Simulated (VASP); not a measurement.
# ZrOs (Pm-3m) in VASP: single point with PBEsol

Aim: the single point of ZrOs with PBEsol.

All numbers are computed with VASP 6.6.1; they aren't measurements. Logs are shortened: lines on timing, memory, paths and dates and some standing lists are left out, and cuts for length are marked.

**1. The cell of the first run**

Symmetry: Pm-3m, No. 221, cubic system. Conventional cell: a = 3.246 Å, b = 3.246 Å, c = 3.246 Å, α = 90.00°, β = 90.00°, γ = 90.00°. Zr (site symmetry m-3m) has 8 Os at 2.81 Å and 6 Zr at 3.25 Å within 3.7 Å. Os (site symmetry m-3m) has 8 Zr at 2.81 Å and 6 Os at 3.25 Å within 3.7 Å.

**2. Single point, PBEsol (17.10 Å³/atom)**

Contents of INCAR:

```
PREC = Accurate
ENCUT = 600
EDIFF = 1E-6
ISMEAR = 0
SIGMA = 0.05
LREAL = F
LASPH = T
NELM = 120
ALGO = Normal
ISIF = 2
LWAVE = F
LCHARG = F
GGA = PS
NBANDS = 17
GGA_COMPAT = F
```

Contents of KPOINTS:

```
Automatic mesh
0
Gamma
  10 10 10
```

Contents of POSCAR:

```
ZrOs
1.0
    3.2461279245      0.0000000000      0.0000000000
    0.0000000000      3.2461279245      0.0000000000
    0.0000000000      0.0000000000      3.2461279245
Zr Os
1 1
Direct
    0.0000000000      0.0000000000      0.0000000000
    0.5000000000      0.5000000000      0.5000000000
```

Potentials or basis: VASP PAW PBE potentials, release 64 (Zr_sv, Os).

Launch:

```console
> cat potpaw_PBE.64/Zr_sv/POTCAR potpaw_PBE.64/Os/POTCAR > POTCAR
> mpirun -np 1 vasp_std > vasp.out
```

OUTCAR:

```text
PREC = Accurate
   ENCUT = 600
   EDIFF = 1E-6
   ISMEAR = 0
   LREAL = F
   LASPH = T
   NELM = 120
   ISIF = 2
   GGA = PS

 ion  position               nearest neighbor table
   1  0.000  0.000  0.000-   2 2.81   2 2.81   2 2.81   2 2.81   2 2.81   2 2.81   2 2.81   2 2.81

   2  0.500  0.500  0.500-   1 2.81   1 2.81   1 2.81   1 2.81   1 2.81   1 2.81   1 2.81   1 2.81

  LATTYP: Found a simple cubic cell.
 ALAT       =     3.2461279245

  Lattice vectors:

 A1 = (   3.2461279245,   0.0000000000,   0.0000000000)
 A2 = (   0.0000000000,   3.2461279245,   0.0000000000)
 A3 = (   0.0000000000,   0.0000000000,   3.2461279245)

Analysis of symmetry for initial positions (statically):
=====================================================================
 Subroutine PRICEL returns:
 Original cell was already a primitive cell.

 Routine SETGRP: Setting up the symmetry group for a
 simple cubic supercell.

 Subroutine GETGRP returns: Found 48 space group operations
 (whereof 48 operations were pure point group operations)
 out of a pool of 48 trial point group operations.

The static configuration has the point symmetry O_h .

Analysis of symmetry for dynamics (positions and initial velocities):
=====================================================================
 Subroutine PRICEL returns:
 Original cell was already a primitive cell.

 Routine SETGRP: Setting up the symmetry group for a
 simple cubic supercell.

 Subroutine GETGRP returns: Found 48 space group operations
 (whereof 48 operations were pure point group operations)
 out of a pool of 48 trial point group operations.

The dynamic configuration has the point symmetry O_h .

 Subroutine INISYM returns: Found 48 space group operations
 (whereof 48 operations are pure point group operations),
 and found     1 'primitive' translations

----------------------------------------------------------------------------------------

                                     Primitive cell

  volume of cell :      34.2056

  direct lattice vectors                    reciprocal lattice vectors
     3.246127925  0.000000000  0.000000000     0.308059332  0.000000000  0.000000000
     0.000000000  3.246127925  0.000000000     0.000000000  0.308059332  0.000000000
     0.000000000  0.000000000  3.246127925     0.000000000  0.000000000  0.308059332

  length of vectors
     3.246127925  3.246127925  3.246127925     0.308059332  0.308059332  0.308059332

  position of ions in fractional coordinates (direct lattice)
     0.000000000  0.000000000  0.000000000
[... 67 lines left out ...]
   NGXF,Y,Z  is equivalent  to a cutoff of  28.68, 28.68, 28.68 a.u.
 SYSTEM =  unknown system
   PREC   = accura    normal or accurate (medium, high low for compatibility)
   ISTART =      0    job   : 0-new  1-cont  2-samecut
   ICHARG =      2    charge: 1-file 2-atom 10-const
   ISPIN  =      1    spin polarized calculation?
   LNONCOLLINEAR =      F non collinear calculations
   LSORBIT =      F    spin-orbit coupling
   LASPH  =      T    aspherical Exc in radial PAW
   ENCUT  =  600.0 eV  44.10 Ry    6.64 a.u.   6.48  6.48  6.48*2*pi/ulx,y,z
   NELM   =    120;   NELMIN=  2; NELMDL= -5     # of ELM steps
   EDIFF  = 0.1E-05   stopping-criterion for ELM
   LREAL  =      F    real-space projection
[... 7 lines left out ...]
   TEBEG  =    0.0;   TEEND  =   0.0 temperature during run
   PSTRESS=    0.0 pullay stress
   NELECT =      20.0000    total number of electrons
   NUPDOWN=      -1.0000    fix difference up-down
   EMIN   =  10.00;   EMAX   =-10.00  energy-range for DOS
   EFERMI =   0.00;   METHOD = LEGACY
   ISMEAR =     0;   SIGMA  =   0.05  broadening in eV -4-tet -1-fermi 0-gaus
   EFERMI_NEDOS =   21; number of points for ismear=-14 and -15
   IALGO  =     38    algorithm
   IMIX   =      4    mixing-type and parameters
     AMIX     =   0.40;   BMIX     =  1.00
     AMIX_MAG =   1.60;   BMIX_MAG =  1.00
  volume/ion in A,a.u.               =      17.10       115.42
  Fermi-wavevector in a.u.,A,eV,Ry     =   1.368945  2.586930 25.497444  1.874009
  Thomas-Fermi vector in A             =   2.494864
   LORBIT       =      0    0 simple, 1 ext, 2 COOP (PROOUT), +10 PAW based schemes
   GGA     = PS    functional components
   LHFCALC =     F    Hartree Fock is set to
   AEXX    =    0.0000 exact exchange contribution
   IVDW    =     0    specifies the selected vdW correction
   LEPSILON=     F    determine dielectric tensor
   LRPA    =     F    only Hartree local field effects (RPA)
 non-spin polarized calculation
 Gauss-broadening in eV      SIGMA  =   0.05
  energy-cutoff  :      600.00
  volume of cell :       34.21
 maximum number of plane-waves:      1189
 NGX is ok and might be reduce to    28
   NGX = 13   NGY = 13   NGZ = 13

 number of electron      20.0000000 magnetization

 Free energy of the ion-electron system (eV)
  ---------------------------------------------------
  ext. energy  EPLUGINS =         0.00000000
  ---------------------------------------------------
  free energy    TOTEN  =       -22.42751179 eV

  energy without entropy =      -22.42721552  energy(sigma->0) =      -22.42736365

 E-fermi :   9.8360     XC(G=0): -12.8459

 val. band max:        9.8101768398   @ k =   0.5000   0.5000   0.2000
 cond. band min:      10.0135905072   @ k =   0.4000   0.1000   0.1000
 fundamental gap:      0.2034136675
 Fermi energy:         9.8360470047

 k-point     1 :       0.0000    0.0000    0.0000
  band No.  band energies     occupation
      1     -38.7069      2.00000
      2     -16.5936      2.00000
      3     -16.5936      2.00000
      4     -16.5936      2.00000
      5       1.8242      2.00000
      6       4.5723      2.00000
[... 457 lines left out ...]
      4     -16.6239      2.00000
      5       3.8749      2.00000
      6       5.6559      2.00000
[... 9 lines left out ...]
     16      16.4007      0.00000
     17      21.7376      0.00000

 [... further k-points ...]
[... 5 lines left out ...]
  --------------------------------------------------------------------------------------
  -------------------------------------------------------------------------------------
  Total        0.0319909      0.0319909      0.0319909      0.0000000      0.0000000     -0.0000000
  in kB        1.4984408      1.4984408      1.4984408      0.0000000      0.0000000     -0.0000000
  external PRESSURE =       1.4984408 kB  Pullay stress =       0.0000000 kB

 VOLUME and BASIS-vectors are now :
 -----------------------------------------------------------------------------
  energy-cutoff  :      600.00
  volume of cell :       34.21
      direct lattice vectors                 reciprocal lattice vectors
     3.246127925  0.000000000  0.000000000     0.308059332  0.000000000  0.000000000
     0.000000000  3.246127925  0.000000000     0.000000000  0.308059332  0.000000000
     0.000000000  0.000000000  3.246127925     0.000000000  0.000000000  0.308059332

 POSITION                                       TOTAL-FORCE (eV/Angst)
 -----------------------------------------------------------------------------------
      0.00000      0.00000      0.00000         0.000000      0.000000      0.000000
      1.62306      1.62306      1.62306         0.000000      0.000000      0.000000
 -----------------------------------------------------------------------------------
    total drift:                                0.000000      0.000000      0.000000

  FREE ENERGIE OF THE ION-ELECTRON SYSTEM (eV)
  ---------------------------------------------------
  free  energy   TOTEN  =       -22.4275117894 eV

  energy  without entropy=      -22.4272155170  energy(sigma->0) =      -22.42736365
```

OSZICAR:

```text
N       E                     dE             d eps       ncg     rms          rms(c)
DAV:   1     0.172716693827E+03    0.17272E+03   -0.11616E+04  1904   0.132E+03
DAV:   2    -0.143828679281E+02   -0.18710E+03   -0.17788E+03  2028   0.365E+02
DAV:   3    -0.232003767424E+02   -0.88175E+01   -0.86613E+01  2850   0.709E+01
DAV:   4    -0.234381848645E+02   -0.23781E+00   -0.23722E+00  2267   0.996E+00
DAV:   5    -0.234449092181E+02   -0.67244E-02   -0.67207E-02  2802   0.144E+00    0.207E+01
DAV:   6    -0.226525087687E+02    0.79240E+00   -0.11142E+00  2065   0.797E+00    0.866E+00
DAV:   7    -0.224585311042E+02    0.19398E+00   -0.65687E-01  2338   0.597E+00    0.220E+00
DAV:   8    -0.224286056250E+02    0.29925E-01   -0.15757E-01  2617   0.281E+00    0.824E-01
DAV:   9    -0.224274793392E+02    0.11263E-02   -0.13296E-02  2194   0.107E+00    0.715E-02
DAV:  10    -0.224274998842E+02   -0.20545E-04   -0.28460E-04  2553   0.139E-01    0.380E-02
DAV:  11    -0.224275116751E+02   -0.11791E-04   -0.25116E-05  2903   0.410E-02    0.762E-03
DAV:  12    -0.224275117894E+02   -0.11430E-06   -0.13601E-06  1757   0.103E-02
   1 F= -.22427512E+02 E0= -.22427364E+02  d E =-.296272E-03
```

It took 29 s on 1 thread of Intel Xeon 8481C, shared host; peak memory 0.19 GiB.

Results:

```
Free energy            : -22.4275 eV
Pressure               : 0.1 GPa
Band gap on the k mesh : zero (bands 10 and 11 overlap by 1.37 eV)
```

Caveat: the PAW data sets were made with another functional, which shifts forces and pressure a little; spin-orbit coupling is left out, which moves the levels of the heavy elements.

The gap in the log of VASP goes by the Fermi energy; the results here count the filled bands.